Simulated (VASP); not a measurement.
Input:

```
CELL_PARAMETERS angstrom
      6.94880    -1.84342     1.03091
      6.94880     1.84342     1.03091
      6.00715     0.00000     4.08178
ATOMIC_POSITIONS crystal
  As 0.20046 0.20046 0.20046
  As 0.79954 0.79954 0.79954
```

Computed with RPBE GGA, VASP's PBE PAW potentials (set 64) (plane waves; VASP). Settings: 520 eV cut-off, 8×8×8 Γ-centred mesh, Gaussian smearing of 0.050 eV, potentials As.

Q: The ions and cell shape at fixed volume are relaxed. Which structure does the run end with?

A: 
```
CELL_PARAMETERS angstrom
      7.07597    -1.82559     1.08093
      7.07597     1.82559     1.08093
      6.14343     0.00000     4.10230
ATOMIC_POSITIONS crystal
  As 0.19946 0.19946 0.19946
  As 0.80054 0.80054 0.80054
```
Space group R-3m (166), at a tolerance of 0.03 Å.

Q: How much energy does the relaxation gain?

A: The energy (σ→0) changes by -3.8 meV/atom, in 5 ionic steps.

```json
[
 {"step": "1", "E(σ→0) (eV)": "-8.7711", "max force (eV/Å)": "0.278", "pressure (GPa)": "-0.95", "volume (Å³)": "81.74"},
 {"step": "2", "E(σ→0) (eV)": "-8.7753", "max force (eV/Å)": "0.016", "pressure (GPa)": "-0.44", "volume (Å³)": "81.74"},
 {"step": "3", "E(σ→0) (eV)": "-8.7753", "max force (eV/Å)": "0.036", "pressure (GPa)": "-0.40", "volume (Å³)": "81.74"},
 {"step": "4", "E(σ→0) (eV)": "-8.7775", "max force (eV/Å)": "0.024", "pressure (GPa)": "-0.23", "volume (Å³)": "81.74"},
 {"step": "5", "E(σ→0) (eV)": "-8.7786", "max force (eV/Å)": "0.009", "pressure (GPa)": "0.00", "volume (Å³)": "81.74"}
]
```

The cell has the symmetry of grey arsenic (A7), but nearly twice its volume: the layers have come apart and are almost isolated sheets. RPBE has no dispersion term to hold them together. This cell is one point of a volume scan, at 1.03 of a reference volume that is already that of separated layers, not of real grey arsenic. Symmetry was kept, so distortions that lower it aren't found.
